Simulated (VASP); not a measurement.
These are PBE GGA, VASP's PBE PAW potentials (set 64) (plane waves; VASP) values and carry that method's errors.

Input for VASP

File POSCAR:
```
V16C
1
    5.9561676736     0.0000000000     0.0000000000
    2.9780838368     4.2116464595     0.0000000000
    0.0000000000     0.0000000000    20.0775935190
V C
16 1
Direct
  0.7502256059   0.4962736263   0.3479265250
  0.2501877016   0.5017658465   0.3474491865
  0.7498122984   0.9982341535   0.3474491865
  0.2497743941   0.0037263737   0.3479265250
  0.0014458376   0.9992723566   0.4471568655
  0.4978154851   0.0011818984   0.4468864350
  0.9985541624   0.5007276434   0.4471568655
  0.5021845149   0.4988181016   0.4468864350
  0.7465742785   0.4959876520   0.5544567569
  0.2566032946   0.5007568775   0.5514282506
  0.7433967054   0.9992431225   0.5514282506
  0.2534257215   0.0040123480   0.5544567569
  0.0057932584   0.9747889121   0.6558494379
  0.4856943454   0.0244232548   0.6606687160
  0.9942067416   0.5252110879   0.6558494379
  0.5143056546   0.4755767452   0.6606687160
  1.0000000000   0.2500000000   0.7177596530
```

File KPOINTS:
```
Automatic mesh
0
Gamma
5 6 1
0 0 0
```

INCAR:
```
! general
SYSTEM  = V16C
PREC    = Normal
ENCUT   = 400   ! plane-wave cut-off (eV)
LREAL   = .FALSE.
LASPH   = .TRUE.   ! aspherical one-centre terms

! electronic loop
EDIFF   = 1E-6   ! SCF stop (eV)
NELM    = 100   ! most electronic steps
NELMIN  = 4
ALGO    = Normal   ! blocked Davidson
LMAXMIX = 4   ! l cut-off of mixed one-centre charges

! smearing
ISMEAR  = 1   ! Methfessel-Paxton
SIGMA   = 0.1

! functional
GGA     = PE   ! PBE

! output
LWAVE   = .FALSE.
LCHARG  = .FALSE.
LORBIT  = 11
LVHAR   = .TRUE.

! other
LDIPOL  = .TRUE.
IDIPOL  = 3
DIPOL   = 0.5 0.5 0.5
```

POTCAR, in this order: V C (PBE.64 set). Program: vasp_std. Read from the step before: WAVECAR.

The run wrote:

File OUTCAR:
```
 ion  position               nearest neighbor table
   1  0.750  0.496  0.348-   8 2.47   7 2.49   4 2.56   3 2.57   3 2.59   4 2.59   5 2.89   6 2.91
                             2 2.96   2 2.99
   2  0.250  0.502  0.347-   8 2.49   7 2.50   4 2.57   3 2.57   3 2.58   4 2.59   5 2.90   6 2.90
                             1 2.96   1 2.99
   3  0.750  0.998  0.347-   6 2.49   5 2.50   1 2.57   2 2.57   2 2.58   1 2.59   7 2.90   8 2.90
                             4 2.96   4 2.99
   4  0.250  0.004  0.348-   6 2.47   5 2.49   1 2.56   2 2.57   2 2.59   1 2.59   7 2.89   8 2.91
                             3 2.96   3 2.99
   5  0.001  0.999  0.447-   4 2.49   3 2.50   8 2.58   7 2.58   7 2.58   8 2.58  11 2.60  12 2.63
                             1 2.89   2 2.90   6 2.96  10 2.97   6 2.99   9 3.00
   6  0.498  0.001  0.447-   4 2.47   3 2.49  11 2.56   7 2.58   8 2.58   8 2.58   7 2.58  12 2.60
                             2 2.90   1 2.91   5 2.96  10 2.97   5 2.99   9 3.03
   7  0.999  0.501  0.447-   1 2.49   2 2.50   6 2.58   5 2.58   5 2.58   6 2.58  10 2.60   9 2.63
                             4 2.89   3 2.90   8 2.96  11 2.97   8 2.99  12 3.00
   8  0.502  0.499  0.447-   1 2.47   2 2.49  10 2.56   5 2.58   6 2.58   6 2.58   5 2.58   9 2.60
                             3 2.90   4 2.91   7 2.96  11 2.97   7 2.99  12 3.03
   9  0.747  0.496  0.554-  15 2.57  12 2.57  11 2.57  16 2.58  11 2.59  12 2.59   8 2.60   7 2.63
                            10 2.90  13 2.99   5 3.00   6 3.03  10 3.05  14 3.08
  10  0.257  0.501  0.551-  11 2.54   8 2.56  12 2.57  15 2.57  12 2.59   7 2.60  11 2.62  16 2.64
                            13 2.90   9 2.90   5 2.97   6 2.97  14 2.97   9 3.05
  11  0.743  0.999  0.551-  10 2.54   6 2.56   9 2.57  13 2.57   9 2.59   5 2.60  10 2.62  14 2.64
                            15 2.90  12 2.90   7 2.97   8 2.97  16 2.97  12 3.05
  12  0.253  0.004  0.554-  13 2.57   9 2.57  10 2.57  14 2.58  10 2.59   9 2.59   6 2.60   5 2.63
                            11 2.90  15 2.99   7 3.00   8 3.03  11 3.05  16 3.08
  13  0.006  0.975  0.656-  17 1.87  15 2.36  16 2.55  12 2.57  11 2.57  16 2.61  15 2.80  10 2.90
                            14 2.96   9 2.99  14 3.01
  14  0.486  0.024  0.661-  16 2.43  15 2.55  12 2.58  15 2.61  11 2.64  16 2.74  13 2.96  10 2.97
                            13 3.01   9 3.08
  15  0.994  0.525  0.656-  17 1.87  13 2.36  14 2.55   9 2.57  10 2.57  14 2.61  13 2.80  11 2.90
                            16 2.96  12 2.99  16 3.01
  16  0.514  0.476  0.661-  14 2.43  13 2.55   9 2.58  13 2.61  10 2.64  14 2.74  15 2.96  11 2.97
                            15 3.01  12 3.08
  17  0.000  0.250  0.718-  13 1.87  15 1.87
  LATTYP: Found a base centered orthorhombic cell.
 ALAT       =     5.9561676736
 B/A-ratio  =     1.4142135314
 C/A-ratio  =     3.3708912541
 Subroutine PRICEL returns:
 Original cell was already a primitive cell.
...
```

File OSZICAR:
```
       N       E                     dE             d eps       ncg     rms          rms(c)
DAV:   1    -0.143794244017E+03   -0.14379E+03   -0.65761E-01  3248   0.584E+00    0.305E+00
DAV:   2    -0.184515847400E+03   -0.40722E+02   -0.16858E+02  3264   0.115E+02    0.397E+01
DAV:   3    -0.141976113212E+03    0.42540E+02   -0.10784E+02  3256   0.751E+01    0.563E+00
DAV:   4    -0.143319021103E+03   -0.13429E+01   -0.17028E+01  2792   0.206E+01    0.150E+00
DAV:   5    -0.143631449529E+03   -0.31243E+00   -0.31998E+00  2704   0.783E+00    0.131E+00
DAV:   6    -0.143642232562E+03   -0.10783E-01   -0.40788E-01  2592   0.403E+00    0.918E-01
DAV:   7    -0.143633339500E+03    0.88931E-02   -0.66557E-02  2832   0.176E+00    0.538E-01
DAV:   8    -0.143632430634E+03    0.90887E-03   -0.11450E-02  2696   0.783E-01    0.464E-01
DAV:   9    -0.143630590104E+03    0.18405E-02   -0.53159E-03  2752   0.513E-01    0.364E-01
DAV:  10    -0.143628821547E+03    0.17686E-02   -0.49976E-03  2816   0.461E-01    0.201E-01
DAV:  11    -0.143628390928E+03    0.43062E-03   -0.31900E-03  2760   0.383E-01    0.148E-01
DAV:  12    -0.143628410771E+03   -0.19843E-04   -0.22530E-03  2712   0.332E-01    0.132E-01
DAV:  13    -0.143628502531E+03   -0.91760E-04   -0.12998E-03  2776   0.260E-01    0.133E-01
DAV:  14    -0.143628405893E+03    0.96638E-04   -0.68724E-04  2640   0.201E-01    0.102E-01
DAV:  15    -0.143628317187E+03    0.88706E-04   -0.15225E-04  3000   0.913E-02    0.701E-02
DAV:  16    -0.143628298915E+03    0.18272E-04   -0.95434E-05  2688   0.644E-02    0.608E-02
DAV:  17    -0.143628269707E+03    0.29209E-04   -0.76381E-05  2776   0.653E-02    0.333E-02
DAV:  18    -0.143628261218E+03    0.84889E-05   -0.17471E-05  2736   0.257E-02    0.204E-02
DAV:  19    -0.143628257981E+03    0.32367E-05   -0.10205E-05  2176   0.205E-02    0.106E-02
DAV:  20    -0.143628257909E+03    0.71496E-07   -0.46898E-06  1616   0.110E-02
   1 F= -.14362826E+03 E0= -.14362859E+03  d E =0.981819E-03
```

OUTCAR:
```
------------------------ aborting loop because EDIFF is reached ----------------------------------------
  FORCE on cell =-STRESS in cart. coord.  units (eV):
  Direction    XX          YY          ZZ          XY          YZ          ZX
  --------------------------------------------------------------------------------------
  Total       -5.8984341     -7.2179930     -3.9670440      2.1937919      0.0000000      0.0000000
  in kB      -18.7636289    -22.9613046    -12.6196443      6.9787161      0.0000000      0.0000000
  external PRESSURE =     -18.1148593 kB  Pullay stress =       0.0000000 kB
  volume of cell :      503.65
      direct lattice vectors                 reciprocal lattice vectors
     5.956167674  0.000000000  0.000000000     0.167893192 -0.118718417  0.000000000
     2.978083837  4.211646459  0.000000000     0.000000000  0.237436834  0.000000000
     0.000000000  0.000000000 20.077593519     0.000000000  0.000000000  0.049806766
 POSITION                                       TOTAL-FORCE (eV/Angst)
 -----------------------------------------------------------------------------------
      5.94641      2.09013      6.98553         0.012887     -0.011351      0.080992
      2.98446      2.11326      6.97594        -0.014383     -0.015691      0.054296
      7.43883      4.20421      6.97594         0.014383      0.015691      0.054296
      1.49880      0.01569      6.98553        -0.012887      0.011351      0.080992
      2.98453      4.20858      8.97783        -0.013776     -0.029590      0.036700
      2.96859      0.00498      8.97240        -0.006145     -0.008751      0.091735
      7.43876      2.10889      8.97783         0.013776      0.029590      0.036700
      4.47662      2.10085      8.97240         0.006145      0.008751      0.091735
      5.92381      2.08892     11.13216         0.012013      0.039465     -0.036412
      3.01967      2.10901     11.07135         0.002158     -0.027979      0.059407
      7.40363      4.20846     11.07135        -0.002158      0.027979      0.059407
      1.52140      0.01690     11.13216        -0.012013     -0.039465     -0.036412
      2.93751      4.10547     13.16788         0.367932      0.541672      0.129064
      2.96561      0.10286     13.26464        -0.241962      0.228502     -0.033204
      7.48578      2.21200     13.16788        -0.367932     -0.541672      0.129064
      4.47960      2.00296     13.26464         0.241962     -0.228502     -0.033204
      0.74452      1.05291     14.41089        -0.000000      0.000000     -0.765155
 -----------------------------------------------------------------------------------
    total drift:                               -0.000001      0.000001      0.000030
  FREE ENERGIE OF THE ION-ELECTRON SYSTEM (eV)
  ---------------------------------------------------
  free  energy   TOTEN  =      -143.6282579094 eV

  energy  without entropy=     -143.6292397284  energy(sigma->0) =     -143.62858518

 total charge

# of ion       s       p       d       tot
------------------------------------------
    1        0.574   0.478   3.575   4.627
    2        0.572   0.476   3.562   4.611
    3        0.572   0.476   3.562   4.611
    4        0.574   0.478   3.575   4.627
    5        0.595   0.702   3.583   4.879
    6        0.598   0.698   3.615   4.911
    7        0.595   0.702   3.583   4.879
    8        0.598   0.698   3.615   4.911
    9        0.574   0.667   3.540   4.782
   10        0.583   0.692   3.547   4.821
   11        0.583   0.692   3.547   4.821
   12        0.574   0.667   3.540   4.782
   13        0.603   0.716   3.721   5.040
   14        0.523   0.460   3.512   4.495
   15        0.603   0.716   3.721   5.040
   16        0.523   0.460   3.512   4.495
   17        0.947   1.346   0.000   2.292
--------------------------------------------------
tot         10.191  11.124  57.310  78.626
```
(Selected blocks of OUTCAR.)

The run did not end as a converged relaxation.  At this cut-off the stress carries a Pulay error, which pulls relaxed volumes low.

The cell is a thin slab with vacuum, built from V (bcc): (110) face, C adsorbed. The run is not spin-polarised, so no magnetic state was tried.
